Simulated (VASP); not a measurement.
These are PBEsol GGA, VASP's PBE PAW potentials (set 64) (plane waves; VASP) values and carry that method's errors.

A VASP calculation is set up with these files.

**POSCAR**
```
KCl
1
    0.0000000000     2.5779377125     2.5779377125
    2.5779377125     0.0000000000     2.5779377125
    2.5779377125     2.5779377125    -0.0000000000
K Cl
1 1
Direct
  0.0000000000   1.0000000000   0.0000000000
  0.5000000000   0.5000000000   0.5000000000
```

KPOINTS:
```
Automatic mesh
0
Gamma
9 9 9
0 0 0
```

### INCAR
```
! general
SYSTEM =KCl
PREC   =Accurate
ENCUT  =500
LREAL  =F
LASPH  =T

! electronic loop
EDIFF  =1E-6
NELM   =100
ALGO   =Normal

! smearing
ISMEAR =0
SIGMA  =0.05

! functional
GGA    =PS

! ions
IBRION =2
NSW    =40
ISIF   =3
EDIFFG =-0.02
PSTRESS=450

! output
LWAVE  =F
LCHARG =F
```

POTCAR, in this order: K_sv Cl (PBE.64 set). Program: vasp_std.

Q: Estimate the energy per atom (σ→0), without the pressure–volume term.

A: 
```yaml
energy per atom (σ→0): -2.438 eV/atom
```

**OSZICAR**
```
...
DAV:   6    -0.485779600459E+01   -0.20076E-06   -0.15101E-07   644   0.394E-03
   2 F= 0.47377983E+01 E0= 0.47377983E+01  d E =0.516992E-04
       N       E                     dE             d eps       ncg     rms          rms(c)
DAV:   1    -0.487667233953E+01   -0.18877E-01   -0.78891E-03  1020   0.100E+00    0.115E-01
DAV:   2    -0.487644331952E+01    0.22902E-03   -0.60958E-04  1040   0.256E-01    0.634E-02
DAV:   3    -0.487637379888E+01    0.69521E-04   -0.24952E-04  1524   0.151E-01    0.474E-02
DAV:   4    -0.487637439737E+01   -0.59849E-06   -0.50732E-06  1140   0.227E-02
   3 F= 0.47377240E+01 E0= 0.47377240E+01  d E =-.226560E-04
```

The compound is KCl in the rock salt structure. This run relaxes it under an external pressure of 45 GPa, where real KCl has the CsCl structure, so rock salt is a hypothetical phase here. The F and E0 on the OSZICAR's summary lines include the pressure–volume term; the energies on the DAV lines don't. Symmetry was kept, so distortions that lower it aren't found.
